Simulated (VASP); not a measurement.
Computed with vdW-DF-cx, VASP's PBE PAW potentials (set 64) (plane waves; VASP).

VASP ran on this input.

**INCAR**
```
SYSTEM = TlCl
PREC = Accurate; ENCUT = 520; LREAL = .FALSE.
LASPH = .TRUE.; ICHARG = 11
EDIFF = 1E-7; NELM = 100; ALGO = Normal
LMAXMIX = 4
ISMEAR = 0; SIGMA = 0.05
GGA = CX; LUSE_VDW = .TRUE.; AGGAC = 0.0
LWAVE = .FALSE.; LCHARG = .FALSE.; LORBIT = 11
```

**POSCAR**
```
TlCl
1
    3.7816991386     0.0000000000     0.0000000000
    0.0000000000     3.7816991386     0.0000000000
    0.0000000000     0.0000000000     3.7816991386
Tl Cl
1 1
Direct
  0.0000000000   0.0000000000   0.0000000000
  0.5000000000   0.5000000000   0.5000000000
```

KPOINTS:
```
k-points along high-symmetry lines
15
Line-mode
Reciprocal
  0.000000   0.000000   0.000000 ! GAMMA
  0.000000   0.500000   0.000000 ! X

  0.000000   0.500000   0.000000 ! X
  0.500000   0.500000   0.000000 ! M

  0.500000   0.500000   0.000000 ! M
  0.000000   0.000000   0.000000 ! GAMMA

  0.000000   0.000000   0.000000 ! GAMMA
  0.500000   0.500000   0.500000 ! R

  0.500000   0.500000   0.500000 ! R
  0.000000   0.500000   0.000000 ! X

  0.500000   0.500000   0.500000 ! R
  0.500000   0.500000   0.000000 ! M
```

POTCAR, in this order: Tl_d Cl (PBE.64 set). Program: vasp_std. Read from the step before: CHGCAR.

The run wrote:

File OSZICAR:
```
       N       E                     dE             d eps       ncg     rms          rms(c)
DAV:   1     0.101761413659E+03    0.10176E+03   -0.10301E+04  2616   0.127E+03
DAV:   2     0.254489596611E+01   -0.99217E+02   -0.95475E+02  3144   0.256E+02
DAV:   3    -0.111511071669E+01   -0.36600E+01   -0.36552E+01  2790   0.445E+01
DAV:   4    -0.114065838596E+01   -0.25548E-01   -0.25546E-01  3036   0.444E+00
DAV:   5    -0.114098420164E+01   -0.32582E-03   -0.32581E-03  2976   0.487E-01
DAV:   6    -0.114099053660E+01   -0.63350E-05   -0.63349E-05  3018   0.659E-02
DAV:   7    -0.114099068632E+01   -0.14972E-06   -0.14972E-06  3048   0.957E-03
DAV:   8    -0.114099068965E+01   -0.33299E-08   -0.33033E-08  2142   0.153E-03
   1 F= -.11409907E+01 E0= -.11409907E+01  d E =-.342884E-14
```

### OUTCAR
```
 val. band max:        3.0786752865   @ k =   0.0000   0.5000   0.0000

 cond. band min:       5.0228372499   @ k =   0.0000   0.5000   0.0000



 k-point     1 :       0.0000    0.0000    0.0000
  band No.  band energies     occupation
      1     -10.9029      2.00000
      2      -6.9156      2.00000
      3      -6.9156      2.00000
      4      -6.6365      2.00000
      5      -6.6365      2.00000
      6      -6.6365      2.00000
      7      -1.6333      2.00000
      8       1.3747      2.00000
      9       1.3747      2.00000
     10       1.3747      2.00000
     11      10.8085      0.00000
     12      10.8085      0.00000
     13      10.9952      0.00000
     14      10.9952      0.00000

 k-point     2 :       0.0000    0.0357    0.0000
  band No.  band energies     occupation
      1     -10.8995      2.00000
      2      -6.9154      2.00000
      3      -6.9131      2.00000
      4      -6.6377      2.00000
      5      -6.6377      2.00000
      6      -6.6364      2.00000
      7      -1.6483      2.00000
      8       1.3803      2.00000
      9       1.3803      2.00000
     10       1.3871      2.00000
     11      10.5046      0.00000
     12      10.8160      0.00000
     13      10.9772      0.00000
     14      10.9772      0.00000

 k-point     3 :       0.0000    0.0714    0.0000
  band No.  band energies     occupation
      1     -10.8894      2.00000
      2      -6.9148      2.00000
      3      -6.9057      2.00000
      4      -6.6413      2.00000
      5      -6.6413      2.00000
      6      -6.6361      2.00000
      7      -1.6922      2.00000
      8       1.3967      2.00000
      9       1.3967      2.00000
     10       1.4239      2.00000
     11      10.0752      0.00000
     12      10.8385      0.00000
     13      10.9240      0.00000
     14      10.9240      0.00000

 k-point     4 :       0.0000    0.1071    0.0000
  band No.  band energies     occupation
      1     -10.8730      2.00000
...
```

The density is held fixed in this step, so its total energy and stress have no physical meaning. Unless said otherwise, spin-orbit coupling is left out, though it shifts the bands of the heavy elements here.

The compound is TlCl in the CsCl type structure. It was relaxed first.
